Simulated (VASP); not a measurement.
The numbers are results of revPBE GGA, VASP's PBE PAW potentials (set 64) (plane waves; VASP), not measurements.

The input files of a VASP run:

**KPOINTS**
```
Automatic mesh
0
Gamma
6 6 6
0 0 0
```

**INCAR**
```
ISMEAR = 0   # Gaussian
PREC = Accurate
GGA = RE   # revPBE
LMAXMIX = 4   # l cut-off of mixed one-centre charges
LASPH = .TRUE.   # aspherical one-centre terms
ALGO = Normal
SIGMA = 0.05
LWAVE = .FALSE.
EDIFF = 1E-7   # SCF stop (eV)
LCHARG = .FALSE.
SYSTEM = Li2Se
NELM = 100   # most electronic steps
ENCUT = 520
LREAL = .FALSE.
ISIF = 2   # forces and stress, cell fixed
```

POSCAR:
```
Li2Se
1
    0.0000000000     3.0973666648     3.0973666648
    3.0973666648     0.0000000000     3.0973666648
    3.0973666648     3.0973666648     0.0000000000
Li Se
2 1
Direct
  0.2500000000   0.2500000000   0.2500000000
  0.7500000000   0.7500000000   0.7500000000
  0.0000000000   0.0000000000   0.0000000000
```

POTCAR, in this order: Li_sv Se (PBE.64 set). Program: vasp_std.

What VASP printed:

OUTCAR:
```
 ion  position               nearest neighbor table
   1  0.250  0.250  0.250-   3 2.68   3 2.68   3 2.68   3 2.68
   2  0.750  0.750  0.750-   3 2.68   3 2.68   3 2.68   3 2.68
   3  0.000  0.000  0.000-   1 2.68   2 2.68   2 2.68   2 2.68   2 2.68   1 2.68   1 2.68   1 2.68
  LATTYP: Found a face centered cubic cell.
 ALAT       =     6.1947333296
 Subroutine PRICEL returns:
 Original cell was already a primitive cell.
 Subroutine GETGRP returns: Found 48 space group operations
The static configuration has the point symmetry O_h .
The dynamic configuration has the point symmetry O_h .
 Subroutine INISYM returns: Found 48 space group operations
 Subroutine IBZKPT returns following result:
 Found     16 irreducible k-points:

 Following reciprocal coordinates:
            Coordinates               Weight
  0.000000  0.000000  0.000000      1.000000
  0.166667  0.000000  0.000000      8.000000
  0.333333  0.000000  0.000000      8.000000
  0.500000  0.000000  0.000000      4.000000
  0.166667  0.166667  0.000000      6.000000
  0.333333  0.166667  0.000000     24.000000
  0.500000  0.166667  0.000000     24.000000
 -0.333333  0.166667  0.000000     24.000000
 -0.166667  0.166667  0.000000     12.000000
  0.333333  0.333333  0.000000      6.000000
  0.500000  0.333333  0.000000     24.000000
 -0.333333  0.333333  0.000000     12.000000
  0.500000  0.500000  0.000000      3.000000
  0.500000  0.333333  0.166667     24.000000
 -0.333333  0.333333  0.166667     24.000000
 -0.333333  0.500000  0.166667     12.000000
   k-points           NKPTS =     16   k-points in BZ     NKDIM =     16   number of bands    NBANDS=     10
   number of dos      NEDOS =    301   number of ions     NIONS =      3
   total plane-waves  NPLWV =  46656
   dimension x,y,z NGX =    36 NGY =   36 NGZ =   36
   dimension x,y,z NGXF=    72 NGYF=   72 NGZF=   72
   ions per type =               2   1
   PREC   = accura    normal or accurate (medium, high low for compatibility)
...
```

OSZICAR:
```
       N       E                     dE             d eps       ncg     rms          rms(c)
DAV:   1     0.382822848366E+02    0.38282E+02   -0.56462E+03   320   0.117E+03
DAV:   2    -0.376521341184E+01   -0.42047E+02   -0.40852E+02   418   0.186E+02
DAV:   3    -0.104996364585E+02   -0.67344E+01   -0.67179E+01   564   0.551E+01
DAV:   4    -0.107581288977E+02   -0.25849E+00   -0.25836E+00   444   0.130E+01
DAV:   5    -0.107637685737E+02   -0.56397E-02   -0.56394E-02   496   0.179E+00    0.279E+00
DAV:   6    -0.105807776204E+02    0.18299E+00   -0.35811E-01   348   0.266E+00    0.175E+00
DAV:   7    -0.105760673879E+02    0.47102E-02   -0.17130E-01   422   0.206E+00    0.768E-01
DAV:   8    -0.105906051138E+02   -0.14538E-01   -0.31733E-02   378   0.114E+00    0.219E-01
DAV:   9    -0.105910302387E+02   -0.42512E-03   -0.20413E-03   466   0.266E-01    0.103E-01
DAV:  10    -0.105918403673E+02   -0.81013E-03   -0.19024E-03   342   0.237E-01    0.537E-02
DAV:  11    -0.105918582638E+02   -0.17896E-04   -0.13790E-04   444   0.641E-02    0.254E-02
DAV:  12    -0.105918670615E+02   -0.87976E-05   -0.51556E-05   340   0.407E-02    0.373E-03
DAV:  13    -0.105918665702E+02    0.49129E-06   -0.10615E-06   468   0.635E-03    0.848E-04
DAV:  14    -0.105918670451E+02   -0.47499E-06   -0.29548E-07   350   0.343E-03    0.153E-03
DAV:  15    -0.105918667569E+02    0.28827E-06   -0.24116E-08   302   0.996E-04    0.950E-05
DAV:  16    -0.105918667427E+02    0.14228E-07   -0.20184E-09   186   0.390E-04
   1 F= -.10591867E+02 E0= -.10591867E+02  d E =-.603385E-21
```

File OUTCAR:
```
------------------------ aborting loop because EDIFF is reached ----------------------------------------
  FORCE on cell =-STRESS in cart. coord.  units (eV):
  Direction    XX          YY          ZZ          XY          YZ          ZX
  --------------------------------------------------------------------------------------
  Total       -0.5948019     -0.5948019     -0.5948019      0.0000000     -0.0000000      0.0000000
  in kB      -16.0352255    -16.0352255    -16.0352255      0.0000000     -0.0000000      0.0000000
  external PRESSURE =     -16.0352255 kB  Pullay stress =       0.0000000 kB
  volume of cell :       59.43
      direct lattice vectors                 reciprocal lattice vectors
     0.000000000  3.097366665  3.097366665    -0.161427449  0.161427449  0.161427449
     3.097366665  0.000000000  3.097366665     0.161427449 -0.161427449  0.161427449
     3.097366665  3.097366665  0.000000000     0.161427449  0.161427449 -0.161427449
 POSITION                                       TOTAL-FORCE (eV/Angst)
 -----------------------------------------------------------------------------------
      1.54868      1.54868      1.54868         0.000000      0.000000      0.000000
      4.64605      4.64605      4.64605        -0.000000     -0.000000     -0.000000
      0.00000      0.00000      0.00000         0.000000     -0.000000      0.000000
 -----------------------------------------------------------------------------------
    total drift:                                0.000000      0.000000      0.000000
  FREE ENERGIE OF THE ION-ELECTRON SYSTEM (eV)
  ---------------------------------------------------
  free  energy   TOTEN  =       -10.5918667427 eV

  energy  without entropy=      -10.5918667427  energy(sigma->0) =      -10.59186674
```
(Selected blocks of OUTCAR.)

**OUTCAR**
```
 val. band max:        0.5820384563   @ k =   0.0000   0.0000   0.0000

 cond. band min:       3.7289555971   @ k =   0.0000   0.0000   0.0000


 Fermi energy:         0.9022515128

 k-point     1 :       0.0000    0.0000    0.0000
  band No.  band energies     occupation
      1     -44.4904      2.00000
      2     -44.4752      2.00000
      3     -10.5448      2.00000
      4       0.5820      2.00000
      5       0.5820      2.00000
      6       0.5820      2.00000
      7       3.7290      0.00000
      8       6.2402      0.00000
      9       6.2402      0.00000
     10       6.2402      0.00000

 k-point     2 :       0.1667    0.0000    0.0000
  band No.  band energies     occupation
      1     -44.4892      2.00000
      2     -44.4759      2.00000
      3     -10.4754      2.00000
      4      -0.3186      2.00000
      5       0.4526      2.00000
      6       0.4526      2.00000
      7       4.4456      0.00000
      8       6.5686      0.00000
      9       6.5686      0.00000
     10       6.7325      0.00000

 k-point     3 :       0.3333    0.0000    0.0000
  band No.  band energies     occupation
      1     -44.4864      2.00000
      2     -44.4787      2.00000
      3     -10.3271      2.00000
      4      -1.5117      2.00000
      5       0.2288      2.00000
      6       0.2288      2.00000
      7       5.1800      0.00000
      8       6.7167      0.00000
      9       6.7167      0.00000
     10       7.7642      0.00000

 k-point     4 :       0.5000    0.0000    0.0000
  band No.  band energies     occupation
      1     -44.4824      2.00000
      2     -44.4824      2.00000
      3     -10.2474      2.00000
      4      -1.9860      2.00000
      5       0.1304      2.00000
      6       0.1304      2.00000
      7       5.4342      0.00000
      8       6.5698      0.00000
      9       6.5698      0.00000
     10       8.2549      0.00000

 k-point     5 :       0.1667    0.1667    0.0000
...
```

The compound is Li2Se in the antifluorite structure. This cell is one point of a volume scan, at 1.06 of the reference volume.
